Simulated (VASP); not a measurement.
Output of a VASP run:

**OSZICAR**
```
       N       E                     dE             d eps       ncg     rms          rms(c)
DAV:   1     0.361535786833E+02    0.36154E+02   -0.98337E+03  1082   0.107E+03
DAV:   2    -0.682134858711E+02   -0.10437E+03   -0.10297E+03  1372   0.239E+02
DAV:   3    -0.730461479079E+02   -0.48327E+01   -0.48244E+01  1435   0.482E+01
DAV:   4    -0.731085373865E+02   -0.62389E-01   -0.62368E-01  1424   0.627E+00
DAV:   5    -0.731098436808E+02   -0.13063E-02   -0.13061E-02  1484   0.814E-01    0.539E+01
DAV:   6    -0.680845003363E+02    0.50253E+01   -0.54987E+00  1309   0.142E+01    0.387E+01
DAV:   7    -0.640044129246E+02    0.40801E+01   -0.28034E+00  1365   0.132E+01    0.641E+00
DAV:   8    -0.667775130794E+02   -0.27731E+01   -0.23254E+00  1169   0.107E+01    0.756E+00
DAV:   9    -0.667519049968E+02    0.25608E-01   -0.40893E-01  1436   0.479E+00    0.319E+00
DAV:  10    -0.666333343636E+02    0.11857E+00   -0.18418E-01  1288   0.341E+00    0.110E+00
DAV:  11    -0.666356761325E+02   -0.23418E-02   -0.44224E-03  1533   0.496E-01    0.651E-01
DAV:  12    -0.666343806221E+02    0.12955E-02   -0.17275E-03  1232   0.361E-01    0.679E-01
DAV:  13    -0.666371722528E+02   -0.27916E-02   -0.10805E-02  1369   0.760E-01    0.485E-01
DAV:  14    -0.666367407364E+02    0.43152E-03   -0.48429E-04  1421   0.156E-01    0.293E-01
DAV:  15    -0.666373878147E+02   -0.64708E-03   -0.93043E-04  1302   0.248E-01    0.996E-02
DAV:  16    -0.666375152324E+02   -0.12742E-03   -0.87141E-05  1295   0.890E-02    0.416E-02
DAV:  17    -0.666374899426E+02    0.25290E-04   -0.10415E-05  1456   0.322E-02    0.387E-02
DAV:  18    -0.666375055438E+02   -0.15601E-04   -0.11060E-05  1351   0.344E-02    0.175E-02
DAV:  19    -0.666374876593E+02    0.17884E-04   -0.16420E-06  1372   0.138E-02    0.126E-02
DAV:  20    -0.666374962880E+02   -0.86287E-05   -0.55737E-07  1463   0.695E-03    0.499E-03
DAV:  21    -0.666374941090E+02    0.21790E-05   -0.45235E-08  1036   0.214E-03    0.493E-03
DAV:  22    -0.666374968635E+02   -0.27545E-05   -0.25822E-07  1157   0.455E-03    0.110E-03
DAV:  23    -0.666374946774E+02    0.21861E-05   -0.17334E-08   840   0.125E-03    0.109E-03
DAV:  24    -0.666374957354E+02   -0.10580E-05   -0.42633E-09   798   0.615E-04    0.786E-04
DAV:  25    -0.666374947150E+02    0.10204E-05   -0.27740E-09   742   0.522E-04    0.452E-04
DAV:  26    -0.666374950084E+02   -0.29336E-06   -0.12477E-09   756   0.357E-04    0.156E-04
DAV:  27    -0.666374947508E+02    0.25761E-06   -0.35087E-10   735   0.161E-04    0.819E-05
DAV:  28    -0.666374947661E+02   -0.15349E-07   -0.12322E-10   700   0.954E-05
   1 F= -.66637495E+02 E0= -.66637495E+02  d E =0.000000E+00
       N       E                     dE             ncg
       N       E                     dE             ncg
```

OUTCAR:
```
------------------------ aborting loop because EDIFF is reached ----------------------------------------
  FORCE on cell =-STRESS in cart. coord.  units (eV):
  Direction    XX          YY          ZZ          XY          YZ          ZX
  --------------------------------------------------------------------------------------
  Total       -0.0396810     -0.0396810      0.0098181      0.0000000      0.0000000      0.0000000
  in kB       -0.9083948     -0.9083947      0.2247608      0.0000000      0.0000000      0.0000000
  external PRESSURE =      -0.5306763 kB  Pullay stress =       0.0000000 kB
  volume of cell :       69.99
      direct lattice vectors                 reciprocal lattice vectors
     1.820136550 -3.152568764  0.000000000     0.274704664 -0.158600823  0.000000000
     1.820136550  3.152568764  0.000000000     0.274704664  0.158600823  0.000000000
     0.000000000  0.000000000  6.098461401     0.000000000  0.000000000  0.163975786
 POSITION                                       TOTAL-FORCE (eV/Angst)
 -----------------------------------------------------------------------------------
      0.00000      0.00000      0.00000        -0.000000     -0.000000      0.000000
      1.82014      1.05086      1.42875        -0.000000      0.000000     -0.000978
      1.82014     -1.05086      4.66971         0.000000     -0.000000      0.000978
 -----------------------------------------------------------------------------------
    total drift:                                0.000000     -0.000000      0.000000
  FREE ENERGIE OF THE ION-ELECTRON SYSTEM (eV)
  ---------------------------------------------------
  free  energy   TOTEN  =       -66.6374947661 eV

  energy  without entropy=      -66.6374947661  energy(sigma->0) =      -66.63749477

 total charge

# of ion       s       p       d       tot
------------------------------------------
    1        0.316   6.536   1.399   8.250
    2        1.330   2.462   0.000   3.792
    3        1.330   2.462   0.000   3.792
--------------------------------------------------
tot          2.975  11.460   1.399  15.834

 Electric field gradients after diagonalization (V/A^2)
 (convention: |V_zz| > |V_xx| > |V_yy|)
----------------------------------------------------------------------
 ion       V_xx      V_yy      V_zz     asymmetry (V_yy - V_xx)/ V_zz
----------------------------------------------------------------------
   1       6.816     6.814   -13.630       0.000
   2       2.435     2.433    -4.868       0.000
   3       2.435     2.433    -4.868       0.000
```
(Selected blocks of OUTCAR.)

**POSCAR**
```
HfS2
1
    1.8201365501    -3.1525687641     0.0000000000
    1.8201365501     3.1525687641     0.0000000000
    0.0000000000     0.0000000000     6.0984614015
Hf S
1 2
Direct
  0.0000000000   0.0000000000   0.0000000000
  0.3333330000   0.6666670000   0.2342809409
  0.6666670000   0.3333330000   0.7657190591
```

Question: Write an INCAR and KPOINTS that could have produced this output.

Answer: One answer among several that fit: the input of the run itself, r2SCAN meta-GGA, plane waves, VASP's PBE PAW potentials (set 64).

KPOINTS:
```
kpoints
0
Gamma
8 8 4
```

INCAR:
```
LEFG  =  .TRUE.
LMIXTAU  =  .TRUE.
LCHARG  =  .FALSE.
LORBIT  =  11   ! lm-projected
LMAXMIX  =  6   ! l cut-off of mixed one-centre charges
LWAVE  =  .FALSE.
ALGO  =  Normal   ! blocked Davidson
ISIF  =  2
METAGGA  =  R2SCAN
LREAL  =  .FALSE.
NEDOS  =  601   ! DOS grid
SYSTEM  =  HfS2
ISMEAR  =  -5   ! tetrahedra, Bloechl
NELM  =  100   ! most electronic steps
LASPH  =  .TRUE.
EDIFF  =  1E-7   ! SCF stop (eV)
ENCUT  =  400   ! plane-wave cut-off (eV)
PREC  =  Accurate
```

File KPOINTS_OPT:
```
k-points along high-symmetry lines
6
Line-mode
Reciprocal
  0.000000   0.000000   0.000000 ! GAMMA
  0.500000   0.000000   0.000000 ! M

  0.500000   0.000000   0.000000 ! M
  0.333333   0.333333   0.000000 ! K

  0.333333   0.333333   0.000000 ! K
  0.000000   0.000000   0.000000 ! GAMMA

  0.000000   0.000000   0.000000 ! GAMMA
  0.000000   0.000000   0.500000 ! A

  0.000000   0.000000   0.500000 ! A
  0.500000   0.000000   0.500000 ! L

  0.500000   0.000000   0.500000 ! L
  0.333333   0.333333   0.500000 ! H

  0.333333   0.333333   0.500000 ! H
  0.000000   0.000000   0.500000 ! A

  0.500000   0.000000   0.500000 ! L
  0.500000   0.000000   0.000000 ! M

  0.333333   0.333333   0.500000 ! H
  0.333333   0.333333   0.000000 ! K
```

POTCAR, in this order: Hf_pv S (PBE.64 set). Program: vasp_std.

The compound is HfS2 in the 1T layered structure. It was relaxed first.
